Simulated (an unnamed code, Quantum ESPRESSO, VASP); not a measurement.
# One structure in several programs: ScIn₂ (Cmmm, 6 atoms in the cell)

Self-consistent single point, at a second geometry (lattice scaled by 0.98). First geometry:

```
ScIn2
1.0
    2.23410    -6.82859     0.00000
    2.23410     6.82859     0.00000
    0.00000     0.00000     4.45889
Sc In
2 4
Direct
  0.84357   0.15643   0.50000
  0.15643   0.84357   0.50000
  0.67608   0.32392   0.00000
  0.32392   0.67608   0.00000
  0.50000   0.50000   0.50000
  0.00000   0.00000   0.00000
```

Shared settings, as the unnamed code writes them: kpoints.mp_grid.grid = 4 4 4; scf.occupations.method = gaussian; scf.occupations.width = 0.272 eV. Potentials and cutoffs stand in the table.

```tsv
code	model	ΔF from the first geometry (meV/atom)	pressure (GPa)	largest force (eV/Å)	cutoff
unnamed code	PBEsol, PAW files made with PBE	-1.6	2.04	0.043	default
VASP	PBEsol, VASP's PBE PAW potentials (set 64)	-0.6	1.51	0.041	300 eV
Quantum ESPRESSO	PBEsol, PseudoDojo standard norm-conserving (PBESOL) pseudopotentials	-0.7	2.16	0.047	80 Ry
```

For VASP (by 0.6 GPa) the energy change implies a higher mean pressure, against the two pressures, than for the other programs: a sign of finite-basis (Pulay) stress.

The spread over the programs that give each value: ΔF from the first geometry within 1.0 meV/atom; pressure within 0.65 GPa; largest force within 0.006 eV/Å.

The unnamed code's pressure is given at a fixed set of plane waves, as the other plane-wave codes print theirs.

The shared mesh is coarse (it stands for a supercell whose shortest vector is 17 Å), so the values are not converged in it.

VASP's run is marked for a possible Pulay error in its stress at this cutoff; no cutoff test was made.

The starting cell comes from a database of computed structures (which also holds hypothetical and non-ambient phases and stackings), without a prior relaxation at this level. For this run, on top of that: lattice scaled by 0.98.

Left out of this page: ABINIT, GPAW, Elk, FLEUR and SIESTA (not drawn, or without a comparable value).

Keys are those of the unnamed code.
